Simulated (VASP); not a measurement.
# MnO (F-43m) in VASP: a series of runs, part 4 of 4

VASP 6.6.1. The steps go on from the part before.

## 6. Phonons, LDA, collinear spin, ferromagnetic start

The input, POSCAR:

```
MnO
1.0
    0.0000000000      2.4365134300      2.4365134300
    2.4365134300      0.0000000000      2.4365134300
    2.4365134300      2.4365134300      0.0000000000
Mn O
1 1
Direct
    0.0000000000      0.0000000000      0.0000000000
    0.2500000000      0.2500000000      0.2500000000
```

The input, INCAR.step1:

```
PREC     = Accurate       # precision mode
ENCUT    = 600            # plane-wave cutoff, eV
EDIFF    = 1E-8           # SCF threshold, eV
ISMEAR   = 0              # smearing method
SIGMA    = 0.02           # smearing width, eV
LREAL    = False          # projectors in reciprocal space
LASPH    = True           # aspherical terms in the spheres
NELM     = 100            # most SCF steps
ALGO     = Normal         # electronic algorithm
ISIF     = 3              # what is computed and relaxed
LWAVE    = False          # write WAVECAR
LCHARG   = False          # write CHGCAR
ISPIN    = 2              # spin polarisation
MAGMOM   = 4 0            # initial moments
LORBIT   = 11             # projections on sites
LMAXMIX  = 4              # l up to which the mixer works
GGA      = CA             # functional
IBRION   = 2              # ionic algorithm
NSW      = 40             # ionic steps
EDIFFG   = -0.002         # ionic threshold
```

The input, INCAR.step2:

```
PREC     = Accurate       # precision mode
ENCUT    = 600            # plane-wave cutoff, eV
EDIFF    = 1E-8           # SCF threshold, eV
ISMEAR   = 0              # smearing method
SIGMA    = 0.02           # smearing width, eV
LREAL    = False          # projectors in reciprocal space
LASPH    = True           # aspherical terms in the spheres
NELM     = 100            # most SCF steps
ALGO     = Normal         # electronic algorithm
ISIF     = 2              # what is computed and relaxed
LWAVE    = False          # write WAVECAR
LCHARG   = False          # write CHGCAR
ISPIN    = 2              # spin polarisation
MAGMOM   = 4 0            # initial moments
LORBIT   = 11             # projections on sites
LMAXMIX  = 4              # l up to which the mixer works
GGA      = CA             # functional
IBRION   = 6              # ionic algorithm
NFREE    = 2            
POTIM    = 0.015          # step
NSW      = 1              # ionic steps
```

The input, KPOINTS:

```
Automatic mesh
0
Gamma
  7 7 7
```

Potentials or basis: VASP PAW LDA potentials, release 64 (Mn_pv, O).

Command:

```sh
$ cat potpaw_LDA.64/Mn_pv/POTCAR potpaw_LDA.64/O/POTCAR > POTCAR
$ cp INCAR.step1 INCAR
$ mpirun -np 1 vasp_std > vasp.out
$ cp CONTCAR POSCAR
$ cp INCAR.step2 INCAR
$ mpirun -np 1 vasp_std > vasp.out
```

OUTCAR:

```text
PREC = Accurate
   ENCUT = 600
   EDIFF = 1E-8
   ISMEAR = 0
   LREAL = False
   LASPH = True
   NELM = 100
   ISIF = 2
   ISPIN = 2
   LORBIT = 11
   GGA = CA
   IBRION = 6
   NFREE = 2
   POTIM = 0.015
   NSW = 1

 ion  position               nearest neighbor table
   1  0.000  0.000  0.000-   2 1.84   2 1.84   2 1.84   2 1.84
   2  0.250  0.250  0.250-   1 1.84   1 1.84   1 1.84   1 1.84

  LATTYP: Found a face centered cubic cell.
 ALAT       =     4.2422759276

  Lattice vectors:

 A1 = (   0.0000000000,   2.1211379638,   2.1211379638)
 A2 = (   2.1211379638,   0.0000000000,   2.1211379638)
 A3 = (   2.1211379638,   2.1211379638,   0.0000000000)

Analysis of symmetry for initial positions (statically):
[... 1250 lines left out ...]
 INTERNAL STRAIN TENSORS FROM DISPLACED ATOMS
 ============================================

 INTERNAL STRAIN TENSOR FOR ION    1 for displacements in x,y,z  (eV/Angst):
          X           Y           Z          XY          YZ          ZX
  --------------------------------------------------------------------------------
  x     0.00000    -0.00000    -0.00000     0.00000    15.52542     0.00000
  y    -0.00000     0.00000    -0.00000     0.00000     0.00000    15.52542
  z    -0.00000    -0.00000     0.00000    15.52542     0.00000    -0.00000

 INTERNAL STRAIN TENSOR FOR ION    2 for displacements in x,y,z  (eV/Angst):
          X           Y           Z          XY          YZ          ZX
  --------------------------------------------------------------------------------
  x     0.00000    -0.00000    -0.00000     0.00000   -15.53555    -0.00000
  y     0.00000     0.00000     0.00000    -0.00000     0.00000   -15.53555
  z    -0.00000    -0.00000     0.00000   -15.53555    -0.00000     0.00000

 Eigenvectors and eigenvalues of the dynamical matrix
 ----------------------------------------------------

   1 f  =   16.501819 THz   103.683984 2PiTHz  550.441416 cm-1    68.246007 meV
             X         Y         Z           dx          dy          dz
      0.000000  0.000000  0.000000     0.000000    0.474320    0.000000
      1.060569  1.060569  1.060569     0.000000   -0.880353    0.000000
[... 21 lines left out ...]
   6 f/i=    0.011259 THz     0.070744 2PiTHz    0.375569 cm-1     0.046565 meV
             X         Y         Z           dx          dy          dz
      0.000000  0.000000  0.000000     0.000000    0.000000    0.880353
      1.060569  1.060569  1.060569     0.000000    0.000000    0.474320

 ELASTIC MODULI CONTR FROM IONIC RELAXATION (kBar)
 Direction    XX          YY          ZZ          XY          YZ          ZX
 --------------------------------------------------------------------------------
 XX          -0.0000     -0.0000     -0.0000     -0.0000      0.0000      0.0000
 YY          -0.0000     -0.0000     -0.0000     -0.0000      0.0000      0.0000
 ZZ          -0.0000     -0.0000     -0.0000      0.0000      0.0000      0.0000
 XY          -0.0000     -0.0000      0.0000  -1467.7674     -0.0000     -0.0000
 YZ           0.0000      0.0000      0.0000     -0.0000  -1467.7674     -0.0000
 ZX           0.0000      0.0000      0.0000     -0.0000     -0.0000  -1467.7674
 --------------------------------------------------------------------------------

 total charge

# of ion       s       p       d       tot
------------------------------------------
    1        0.312   6.375   5.347  12.034
    2        1.544   3.503   0.000   5.046
--------------------------------------------------
tot          1.856   9.877   5.347  17.080

 magnetization (x)

# of ion       s       p       d       tot
------------------------------------------
    1        0.005   0.010   0.549   0.564
    2        0.000   0.027   0.000   0.027
--------------------------------------------------
tot          0.005   0.037   0.549   0.591
```

OSZICAR.step1:

```text
N       E                     dE             d eps       ncg     rms          rms(c)
DAV:   1     0.176121272455E+03    0.17612E+03   -0.11921E+04  1200   0.154E+03
DAV:   2    -0.101778516016E+02   -0.18630E+03   -0.17774E+03  1277   0.397E+02
[... 129 lines left out ...]
DAV:   4    -0.178219194974E+02    0.14604E-03   -0.67353E-04  1256   0.305E-01    0.643E-02
DAV:   5    -0.178218755876E+02    0.43910E-04   -0.55204E-05  1377   0.796E-02    0.364E-02
DAV:   6    -0.178218719075E+02    0.36801E-05   -0.64238E-06  1445   0.314E-02    0.105E-02
DAV:   7    -0.178218714641E+02    0.44340E-06   -0.22901E-06  1249   0.137E-02    0.307E-03
DAV:   8    -0.178218714221E+02    0.42025E-07   -0.12073E-07  1221   0.458E-03    0.147E-03
DAV:   9    -0.178218714128E+02    0.92959E-08   -0.49636E-09   656   0.102E-03
   9 F= -.17821871E+02 E0= -.17821749E+02  d E =-.893180E-03  mag=     0.6210
```

Run time: 1.9 min. Hardware: 1 thread of Intel Xeon 6975P-C (Granite Rapids), shared host; peak memory 0.18 GiB.

Results:

```
Relaxed volume                                          : 9.54 Å³/atom
Relaxed cell                                            : a = 3.000 Å, b = 3.000 Å, c = 3.000 Å, α = 60.00°, β = 60.00°, γ = 60.00°
Space group after relaxing (to 0.05 Å)                  : F-43m (No. 216)
Net moment                                              : 0.61 μB per cell
Site moments                                            : Mn +0.56; O +0.03 μB
Valence electrons inside the program's atomic spheres   : Mn 12.03; O 5.05
Highest phonon frequency at Γ, LO-TO splitting left out : 550 cm⁻¹
```

The path:
| step | energy change (eV) | largest force (eV/Å) | pressure (GPa) | volume (Å³) |
| --- | --- | --- | --- | --- |
| 1 | 0.0000 | 0.0000 | -13.37 | 28.93 |
| 2 | -0.2968 | 0.0000 | -6.65 | 24.17 |
| 3 | -0.4066 | 0.0000 | -19.81 | 20.90 |
| 4 | 0.4139 | 0.0000 | 97.25 | 15.28 |
| 5 | -0.5185 | 0.0000 | -6.42 | 19.58 |
| 6 | -0.5285 | 0.0000 | 0.39 | 19.06 |
| 7 | -0.5276 | 0.0000 | -1.98 | 19.23 |
| 8 | -0.5280 | 0.0000 | -1.43 | 19.19 |
| 9 | -0.5285 | 0.0000 | 0.02 | 19.09 |

Final structure:
```
Mn O
1.0
     0.00000    2.12114    2.12114
     2.12114    0.00000    2.12114
     2.12114    2.12114    0.00000
Mn O
1 1
Cartesian
  0.0000 0.0000 0.0000
  1.0606 1.0606 1.0606
```

Phonon frequencies in cm⁻¹ (negative: imaginary):
```tsv
q point	frequencies
(0.000, 0.000, 0.000)	0 0 0 550 550 550
```

Caveat: the volume moved by over 15 % at a fixed basis, so the end points are rough; the moment fell far below its start of 4 μB, so a state of higher moment may lie lower in energy; a cell with one magnetic atom can't hold antiferromagnetic order, which such compounds often take.

## 7. Summary

```csv
task,cell,k mesh,cutoff (eV),k mesh for the DOS,occupations for the DOS,gap on the mesh (eV),pressure (GPa),moment (μB)
optical spectrum,as given,9 × 9 × 9,520,-,-,none,-13.2,4.99
density of states,as given,9 × 9 × 9,520,14 × 14 × 14,tetrahedron,-,-,4.99
electric field gradients,as given,9 × 9 × 9,520,-,-,none,-13.2,4.99
core levels,as given,9 × 9 × 9,520,-,-,none,-13.2,4.99
phonons,relaxed,7 × 7 × 7,600,-,-,-,-,0.61
```

Alike in all rows: level LDA; potentials or basis VASP PAW LDA potentials, release 64 (Mn_pv, O); spin collinear, ferromagnetic start; smearing gaussian 0.02 eV.

Every run on the cell as given and a fine mesh finds a metal.

Caveats: a cell with one magnetic atom can't hold antiferromagnetic order, which such compounds often take; semilocal functionals often make such compounds metallic where correlation or magnetic order opens a gap, which also shifts bond lengths (some runs); spectra need much finer meshes, so this one isn't converged (some runs); independent-particle spectra lack excitons (some runs); the intraband (Drude) part of a metal's response may be missing (some runs); tetrahedron occupations give inexact forces and stress in metals (some runs); the volume moved by over 15 % at a fixed basis, so the end points are rough (some runs).

Total energies depend on the potentials used, so only differences within one code and one set of settings carry meaning.
